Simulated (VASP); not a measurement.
Consider the following.

```
AlP
1.0
    5.50557     0.00000     0.00000
    0.00000     3.89302     0.00000
    0.00000     0.00000    26.80426
Al P
6 6
Direct
  0.94254   0.00000   0.66467
  0.51913   0.50000   0.61270
  0.01588   0.00000   0.53490
  0.51588   0.50000   0.46510
  0.01913   0.00000   0.38730
  0.44254   0.50000   0.33533
  0.26828   0.00000   0.60816
  0.74089   0.50000   0.68877
  0.26327   0.00000   0.46219
  0.76327   0.50000   0.53781
  0.24089   0.00000   0.31123
  0.76828   0.50000   0.39184
```

Method: PBE GGA, VASP's PBE PAW potentials (set 64) (plane waves; VASP). Run with PREC = Normal, 400 eV cut-off, 4×5×1 Γ-centred mesh, Gaussian smearing of 0.050 eV, potentials Al P.

**Question.** What does the run give for the energy per atom (σ→0)?

**Answer.** 
The energy per atom (σ→0) is -4988 meV/atom.

The cell is a thin slab with vacuum, built from AlP (zinc blende): (110) face.
